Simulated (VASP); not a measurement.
Level of theory: PBE GGA, VASP's PBE PAW potentials (set 64) (plane waves; VASP).

The input files of a VASP run:

### KPOINTS
```
Automatic mesh
0
Gamma
11 11 7
0 0 0
```

**INCAR**
```
LREAL  =  F   ! projection in real space or not
LORBIT  =  11   ! lm-projected
ISIF  =  2   ! forces and stress, cell fixed
LWAVE  =  F
LMAXMIX  =  6
LASPH  =  T   ! aspherical one-centre terms
ALGO  =  Normal   ! blocked Davidson
LCHARG  =  F
EDIFF  =  1E-6
PREC  =  Accurate
ENCUT  =  300
ISMEAR  =  0
NELM  =  100
SIGMA  =  0.05   ! width (eV)
SYSTEM  =  Ho
ISPIN  =  2   ! spin-polarised
GGA  =  PE   ! PBE
```

### POSCAR
```
Ho
1
    3.5165610000     0.0000000000     0.0000000000
   -1.7582810000     3.0454310000     0.0000000000
    0.0000000000     0.0000000000     5.3914370000
Ho
2
Direct
  0.3333330000   0.6666670000   0.2500000000
  0.6666670000   0.3333330000   0.7500000000
```

POTCAR, in this order: Ho (PBE.64 set). Program: vasp_std. The INCAR's line for the spin-polarised start is left out here.

What VASP printed:

### OSZICAR
```
       N       E                     dE             d eps       ncg     rms          rms(c)
DAV:   1     0.239447960121E+03    0.23945E+03   -0.11790E+04  9439   0.280E+03
DAV:   2     0.274353545267E+02   -0.21201E+03   -0.20019E+03  8679   0.309E+02
DAV:   3    -0.479231060609E+01   -0.32228E+02   -0.30592E+02  9652   0.107E+02
DAV:   4    -0.110439572046E+02   -0.62516E+01   -0.60783E+01 14513   0.386E+01
DAV:   5    -0.113607978193E+02   -0.31684E+00   -0.31523E+00 11655   0.109E+01    0.551E+01
DAV:   6    -0.339860716335E+02   -0.22625E+02   -0.69434E+01  8056   0.156E+02    0.128E+02
DAV:   7    -0.121523502598E+02    0.21834E+02   -0.31374E+01  8144   0.407E+01    0.509E+01
DAV:   8    -0.118394285009E+02    0.31292E+00   -0.80025E+00 12812   0.290E+01    0.261E+01
DAV:   9    -0.125511014416E+02   -0.71167E+00   -0.15031E+00 13686   0.114E+01    0.292E+01
DAV:  10    -0.129205568246E+02   -0.36946E+00   -0.26560E-01 12477   0.738E+00    0.314E+01
DAV:  11    -0.125111094357E+02    0.40945E+00   -0.42913E-01  9141   0.137E+01    0.193E+01
DAV:  12    -0.126726224238E+02   -0.16151E+00   -0.11448E-01  9956   0.634E+00    0.193E+01
DAV:  13    -0.126534053535E+02    0.19217E-01   -0.14341E-01  9685   0.751E+00    0.127E+01
DAV:  14    -0.128015513039E+02   -0.14815E+00   -0.11812E-01 11188   0.546E+00    0.112E+01
DAV:  15    -0.127964534940E+02    0.50978E-02   -0.31282E-02 12406   0.220E+00    0.105E+01
DAV:  16    -0.127184645734E+02    0.77989E-01   -0.47445E-02 10123   0.353E+00    0.463E+00
DAV:  17    -0.127152980810E+02    0.31665E-02   -0.11007E-02 12439   0.137E+00    0.216E+00
DAV:  18    -0.127182755107E+02   -0.29774E-02   -0.66779E-03 13007   0.125E+00    0.456E-01
DAV:  19    -0.127193205751E+02   -0.10451E-02   -0.22750E-03 12331   0.342E-01    0.598E-01
DAV:  20    -0.127195282783E+02   -0.20770E-03   -0.14884E-04 14016   0.104E-01    0.662E-01
DAV:  21    -0.127193209268E+02    0.20735E-03   -0.14522E-04 11285   0.203E-01    0.367E-01
DAV:  22    -0.127193760947E+02   -0.55168E-04   -0.33172E-05 11701   0.825E-02    0.418E-01
DAV:  23    -0.127193167218E+02    0.59373E-04   -0.43924E-05 10759   0.123E-01    0.175E-01
DAV:  24    -0.127193089709E+02    0.77508E-05   -0.42378E-05 10489   0.109E-01    0.684E-02
DAV:  25    -0.127193255015E+02   -0.16531E-04   -0.12458E-05  9355   0.300E-02    0.740E-02
DAV:  26    -0.127193264743E+02   -0.97282E-06   -0.17654E-06  6988   0.183E-02
   1 F= -.12719326E+02 E0= -.12711203E+02  d E =-.162463E-01  mag=     7.2609
```

File OUTCAR:
```
------------------------ aborting loop because EDIFF is reached ----------------------------------------
  FORCE on cell =-STRESS in cart. coord.  units (eV):
  Direction    XX          YY          ZZ          XY          YZ          ZX
  --------------------------------------------------------------------------------------
  Total        1.2338384      1.2338382      2.3942081     -0.0000002     -0.0000000      0.0000000
  in kB       34.2371337     34.2371301     66.4356254     -0.0000056     -0.0000000      0.0000000
  external PRESSURE =      44.9699631 kB  Pullay stress =       0.0000000 kB
  volume of cell :       57.74
      direct lattice vectors                 reciprocal lattice vectors
     3.516561000  0.000000000  0.000000000     0.284368734  0.164180421  0.000000000
    -1.758281000  3.045431000  0.000000000     0.000000000  0.328360748  0.000000000
     0.000000000  0.000000000  5.391437000     0.000000000  0.000000000  0.185479307
 POSITION                                       TOTAL-FORCE (eV/Angst)
 -----------------------------------------------------------------------------------
     -0.00000      2.03029      1.34786         0.000000     -0.000000      0.000000
      1.75828      1.01514      4.04358        -0.000000      0.000000      0.000000
 -----------------------------------------------------------------------------------
    total drift:                               -0.004424      0.002554     -0.001272
  FREE ENERGIE OF THE ION-ELECTRON SYSTEM (eV)
  ---------------------------------------------------
  free  energy   TOTEN  =       -12.7193264743 eV

  energy  without entropy=      -12.7030802112  energy(sigma->0) =      -12.71120334

 total charge

# of ion       s       p       d       f       tot
--------------------------------------------------
    1        2.129   5.691   0.461  10.311  18.592
    2        2.129   5.691   0.461  10.311  18.592
--------------------------------------------------
tot          4.257  11.382   0.922  20.622  37.184

 magnetization (x)

# of ion       s       p       d       f       tot
--------------------------------------------------
    1        0.005  -0.017   0.055   3.461   3.505
    2        0.005  -0.017   0.055   3.461   3.505
--------------------------------------------------
tot          0.010  -0.034   0.111   6.922   7.010
```
(Selected blocks of OUTCAR.)

At this cut-off the stress carries a Pulay error, which pulls relaxed volumes low. The run starts ferromagnetic, with 4 μB on each atom; holmium's real order at low temperature is non-collinear. The 4f electrons are in the valence with no Hubbard U, and plain PBE leaves partly filled 4f bands at the Fermi level, where the real metal's occupied 4f levels lie well below it. The moment and the stress carry this error.

The structure comes from a computed database's Ho entry; how it stands against other phases isn't given here. The cell was not relaxed at this level: it is that entry's hcp lattice scaled by 0.98, which makes its volume 5.9 % smaller.
